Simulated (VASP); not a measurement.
# MgSnP2 (P3m1) in VASP: single point with PBE

Aim: the single point of MgSnP2 with PBE.

All numbers are computed with VASP 6.6.1; they aren't measurements. Logs are shortened: lines on timing, memory, paths and dates and some standing lists are left out, and cuts for length are marked.

## Step 1: The cell of the first run

It takes space group P3m1 (No. 156, trigonal). The conventional cell has a = 4.135 Å, b = 4.135 Å, c = 6.794 Å, α = 90.00°, β = 90.00°, γ = 120.00°. Within 3.3 Å of Mg (site symmetry 3m) lie 4 P at 2.47 to 2.66 Å. Sn (site symmetry 3m) has 4 P at 2.43 to 2.62 Å within 3.2 Å. Within 3.5 Å of P (site symmetry 3m) lie 3 Sn at 2.62 Å and 1 Mg at 2.66 Å. Within 3.2 Å of P (site symmetry 3m) lie 1 Sn at 2.43 Å and 3 Mg at 2.47 Å.

## Step 2: Single point, PBE

The input, INCAR:

```
PREC = Accurate
ENCUT = 600
EDIFF = 1E-6
ISMEAR = -1
SIGMA = 0.02
LREAL = False
LASPH = True
NELM = 120
ALGO = Normal
ISIF = 2
LWAVE = False
LCHARG = True
GGA = PE
LELF = True
LVHAR = True
NBANDS = 21
GGA_COMPAT = False
```

The input, KPOINTS:

```
regular mesh
0
Gamma
  6 6 4
```

The input, POSCAR:

```
MgSnP2
1.0
    4.1349787864      0.0000000000      0.0000000000
   -2.0674893932      3.5809966731      0.0000000000
    0.0000000000      0.0000000000      6.7944948838
Mg Sn P
1 1 2
Direct
    0.3333333333      0.6666666667     -0.0245512927
    0.6666666667      0.3333333333      0.5252807293
    0.3333333333      0.6666666667      0.3664756021
    0.6666666667      0.3333333333      0.8827949614
```

Potentials or basis: VASP PAW PBE potentials, release 64 (Mg, Sn_d, P).

Started as:

```console
cat potpaw_PBE.64/Mg/POTCAR potpaw_PBE.64/Sn_d/POTCAR potpaw_PBE.64/P/POTCAR > POTCAR
mpirun -np 1 vasp_std > vasp.out
```

OUTCAR:

```text
PREC = Accurate
   ENCUT = 600
   EDIFF = 1E-6
   ISMEAR = -1
   LREAL = False
   LASPH = True
   NELM = 120
   ISIF = 2
   GGA = PE

 ion  position               nearest neighbor table
   1  0.333  0.667  0.975-   4 2.47   4 2.47   4 2.47   3 2.66
   2  0.667  0.333  0.525-   4 2.43   3 2.62   3 2.62   3 2.62
   3  0.333  0.667  0.366-   2 2.62   2 2.62   2 2.62   1 2.66
   4  0.667  0.333  0.883-   2 2.43   1 2.47   1 2.47   1 2.47

  LATTYP: Found a hexagonal cell.
 ALAT       =     4.1349787864
 C/A-ratio  =     1.6431752700

  Lattice vectors:

 A1 = (   4.1349787864,   0.0000000000,   0.0000000000)
 A2 = (  -2.0674893932,   3.5809966731,   0.0000000000)
 A3 = (   0.0000000000,   0.0000000000,   6.7944948838)

Analysis of symmetry for initial positions (statically):
=====================================================================
 Subroutine PRICEL returns:
 Original cell was already a primitive cell.

 Routine SETGRP: Setting up the symmetry group for a
 hexagonal supercell.

 Subroutine GETGRP returns: Found  6 space group operations
 (whereof  6 operations were pure point group operations)
 out of a pool of 24 trial point group operations.

The static configuration has the point symmetry C_3v.

Analysis of symmetry for dynamics (positions and initial velocities):
=====================================================================
 Subroutine PRICEL returns:
 Original cell was already a primitive cell.

 Routine SETGRP: Setting up the symmetry group for a
 hexagonal supercell.

 Subroutine GETGRP returns: Found  6 space group operations
 (whereof  6 operations were pure point group operations)
 out of a pool of 24 trial point group operations.

The dynamic configuration has the point symmetry C_3v.

 Subroutine INISYM returns: Found  6 space group operations
 (whereof  6 operations are pure point group operations),
 and found     1 'primitive' translations

----------------------------------------------------------------------------------------

                                     Primitive cell

  volume of cell :     100.6084

  direct lattice vectors                    reciprocal lattice vectors
     4.134978786  0.000000000  0.000000000     0.241839209  0.139625933  0.000000000
    -2.067489393  3.580996673  0.000000000     0.000000000  0.279251865  0.000000000
     0.000000000  0.000000000  6.794494884     0.000000000  0.000000000  0.147177975

  length of vectors
     4.134978786  4.134978786  6.794494884     0.279251865  0.279251865  0.147177975

  position of ions in fractional coordinates (direct lattice)
     0.333333333  0.666666667  0.975448707
     0.666666667  0.333333333  0.525280729
     0.333333333  0.666666667  0.366475602
     0.666666667  0.333333333  0.882794961

  ion indices of the primitive-cell ions
   primitive index   ion index
                 1           1
                 2           2
                 3           3
                 4           4

----------------------------------------------------------------------------------------

 KPOINTS: regular mesh

Automatic generation of k-mesh.
 Grid dimensions read from file:
 generate k-points for:    6    6    4

 Generating k-lattice:

  Cartesian coordinates                     Fractional coordinates (reciprocal lattice)
     0.040306535  0.023270989  0.000000000     0.166666667 -0.000000000  0.000000000
     0.000000000  0.046541978  0.000000000     0.000000000  0.166666667  0.000000000
     0.000000000  0.000000000  0.036794494     0.000000000  0.000000000  0.250000000

  Length of vectors
     0.046541978  0.046541978  0.036794494

  Shift w.r.t. Gamma in fractional coordinates (k-lattice)
     0.000000000  0.000000000  0.000000000

 Subroutine IBZKPT returns following result:
 ===========================================

 Found     24 irreducible k-points:

 Following reciprocal coordinates:
            Coordinates               Weight
  0.000000  0.000000  0.000000      1.000000
  0.166667  0.000000  0.000000      6.000000
  0.333333  0.000000  0.000000      6.000000
  0.500000  0.000000  0.000000      3.000000
  0.166667  0.166667  0.000000      6.000000
  0.333333  0.166667  0.000000     12.000000
[... 16 lines left out ...]
  0.333333  0.166667  0.500000     12.000000
  0.333333  0.333333  0.500000      2.000000
   k-points           NKPTS =     24   k-points in BZ     NKDIM =     24   number of bands    NBANDS=     21
   number of dos      NEDOS =    301   number of ions     NIONS =      4
   total plane-waves  NPLWV =  69984
   dimension x,y,z NGX =    36 NGY =   36 NGZ =   54
   dimension x,y,z NGXF=    72 NGYF=   72 NGZF=  108
   ions per type =               1   1   2
   NGX,Y,Z   is equivalent  to a cutoff of  14.47, 14.47, 13.21 a.u.
   NGXF,Y,Z  is equivalent  to a cutoff of  28.95, 28.95, 26.43 a.u.
 SYSTEM =  unknown system
   PREC   = accura    normal or accurate (medium, high low for compatibility)
   ISTART =      0    job   : 0-new  1-cont  2-samecut
   ICHARG =      2    charge: 1-file 2-atom 10-const
   ISPIN  =      1    spin polarized calculation?
   LNONCOLLINEAR =      F non collinear calculations
   LSORBIT =      F    spin-orbit coupling
   LASPH  =      T    aspherical Exc in radial PAW
   ENCUT  =  600.0 eV  44.10 Ry    6.64 a.u.   8.26  8.26 13.57*2*pi/ulx,y,z
   NELM   =    120;   NELMIN=  2; NELMDL= -5     # of ELM steps
   EDIFF  = 0.1E-05   stopping-criterion for ELM
   LREAL  =      F    real-space projection
   EDIFFG = 0.1E-04   stopping-criterion for IOM
   NSW    =      0    number of steps for IOM
   IBRION =     -1    ionic relax: 0-MD 1-quasi-New 2-CG
   NFREE  =      0    steps in history (QN), initial steepest desc. (CG)
   ISIF   =      2    stress and relaxation
   ISYM   =      2    0-nonsym 1-usesym 2-fastsym
   POTIM  = 0.5000    time-step for ionic-motion
   TEBEG  =    0.0;   TEEND  =   0.0 temperature during run
   PSTRESS=    0.0 pullay stress
   NELECT =      26.0000    total number of electrons
   NUPDOWN=      -1.0000    fix difference up-down
   EMIN   =  10.00;   EMAX   =-10.00  energy-range for DOS
   EFERMI =   0.00;   METHOD = LEGACY
   ISMEAR =    -1;   SIGMA  =   0.02  broadening in eV -4-tet -1-fermi 0-gaus
   EFERMI_NEDOS =   21; number of points for ismear=-14 and -15
   IALGO  =     38    algorithm
   IMIX   =      4    mixing-type and parameters
     AMIX     =   0.40;   BMIX     =  1.00
     AMIX_MAG =   1.60;   BMIX_MAG =  1.00
  volume/ion in A,a.u.               =      25.15       169.73
  Fermi-wavevector in a.u.,A,eV,Ry     =   1.042768  1.970546 14.794509  1.087366
  Thomas-Fermi vector in A             =   2.177448
   LORBIT       =      0    0 simple, 1 ext, 2 COOP (PROOUT), +10 PAW based schemes
   GGA     = PE    functional components
   LHFCALC =     F    Hartree Fock is set to
   AEXX    =    0.0000 exact exchange contribution
   IVDW    =     0    specifies the selected vdW correction
   LEPSILON=     F    determine dielectric tensor
   LRPA    =     F    only Hartree local field effects (RPA)
 non-spin polarized calculation
  energy-cutoff  :      600.00
  volume of cell :      100.61
 maximum number of plane-waves:      3386
 NGX is ok and might be reduce to    36
   NGX = 17   NGY = 17   NGZ = 27

 number of electron      25.9999997 magnetization

 Free energy of the ion-electron system (eV)
  ---------------------------------------------------
  ext. energy  EPLUGINS =         0.00000000
  ---------------------------------------------------
  free energy    TOTEN  =       -17.11177956 eV

  energy without entropy =      -17.11124239  energy(sigma->0) =      -17.11151098

 E-fermi :   4.0422     XC(G=0):  -8.7961

 val. band max:        4.0377210086   @ k =   0.0000   0.0000   0.0000
 cond. band min:       4.2758112253   @ k =   0.0000   0.0000   0.2500
 fundamental gap:      0.2380902168
 Fermi energy:         4.0421951652

 k-point     1 :       0.0000    0.0000    0.0000
  band No.  band energies     occupation
      1     -17.7244      2.00000
      2     -17.7244      2.00000
      3     -17.7062      2.00000
      4     -17.6470      2.00000
      5     -17.6470      2.00000
      6      -7.9329      2.00000
[... 13 lines left out ...]
     20      10.4387      0.00000
     21      11.1198      0.00000

 k-point     2 :       0.1667    0.0000    0.0000
  band No.  band energies     occupation
      1     -17.7274      2.00000
      2     -17.7187      2.00000
      3     -17.7019      2.00000
      4     -17.6498      2.00000
      5     -17.6474      2.00000
      6      -7.6808      2.00000
[... 13 lines left out ...]
     20      10.3433      0.00000
     21      10.7927      0.00000

 k-point     3 :       0.3333    0.0000    0.0000
  band No.  band energies     occupation
      1     -17.7334      2.00000
      2     -17.7074      2.00000
      3     -17.6934      2.00000
      4     -17.6552      2.00000
      5     -17.6482      2.00000
      6      -6.9975      2.00000
[... 13 lines left out ...]
     20      10.6888      0.00000
     21      11.6936      0.00000
[... 457 lines left out ...]
 k-point    23 :       0.3333    0.1667    0.5000
  band No.  band energies     occupation
      1     -17.7314      2.00000
      2     -17.7061      2.00000
      3     -17.6899      2.00000
      4     -17.6562      2.00000
      5     -17.6499      2.00000
      6      -6.3708      2.00000
[... 13 lines left out ...]
     20      10.4253      0.00000
     21      11.9723      0.00000

 k-point    24 :       0.3333    0.3333    0.5000
  band No.  band energies     occupation
      1     -17.7269      2.00000
      2     -17.7077      2.00000
      3     -17.6898      2.00000
      4     -17.6538      2.00000
      5     -17.6537      2.00000
      6      -5.9650      2.00000
[... 13 lines left out ...]
     20      10.8340      0.00000
     21      11.3883      0.00000

------------------------ aborting loop because EDIFF is reached ----------------------------------------

  FORCE on cell =-STRESS in cart. coord.  units (eV):
  Direction    XX          YY          ZZ          XY          YZ          ZX
  --------------------------------------------------------------------------------------
  -------------------------------------------------------------------------------------
  Total        0.7983462      0.7983462      0.8951869     -0.0000000     -0.0000000      0.0000000
  in kB       12.7135681     12.7135681     14.2557444     -0.0000000     -0.0000000      0.0000000
  external PRESSURE =      13.2276269 kB  Pullay stress =       0.0000000 kB

 VOLUME and BASIS-vectors are now :
 -----------------------------------------------------------------------------
  energy-cutoff  :      600.00
  volume of cell :      100.61
      direct lattice vectors                 reciprocal lattice vectors
     4.134978786  0.000000000  0.000000000     0.241839209  0.139625933  0.000000000
    -2.067489393  3.580996673  0.000000000     0.000000000  0.279251865  0.000000000
     0.000000000  0.000000000  6.794494884     0.000000000  0.000000000  0.147177975

 POSITION                                       TOTAL-FORCE (eV/Angst)
 -----------------------------------------------------------------------------------
     -0.00000      2.38733      6.62768        -0.000000     -0.000000     -0.009825
      2.06749      1.19367      3.56902         0.000000      0.000000     -0.041186
     -0.00000      2.38733      2.49002         0.000000     -0.000000     -0.137098
      2.06749      1.19367      5.99815        -0.000000     -0.000000      0.188109
 -----------------------------------------------------------------------------------
    total drift:                               -0.000000      0.000000      0.000560

  FREE ENERGIE OF THE ION-ELECTRON SYSTEM (eV)
  ---------------------------------------------------
  free  energy   TOTEN  =       -17.1117795605 eV

  energy  without entropy=      -17.1112423905  energy(sigma->0) =      -17.11151098
```

Run time: 47 s. Hardware: 1 thread of Intel Xeon 8481C, shared host; peak memory 0.28 GiB.

Results:

```yaml
Free_energy: -17.1118 eV
Pressure: 1.3 GPa
Largest_force: 0.188 eV/Å
Band_gap_on_the_k_mesh: zero (filled and empty bands touch)
```

Forces on the atoms (eV/Å):
```
Mg   0.000  0.000 -0.010
Sn   0.000  0.000 -0.041
P    0.000  0.000 -0.137
P    0.000  0.000  0.188
```

Caveat: semilocal functionals underestimate gaps, and a narrow one can read as zero; spin-orbit coupling is left out, which moves the levels of the heavy elements.

The gap in the log of VASP goes by the Fermi energy; the results here count the filled bands.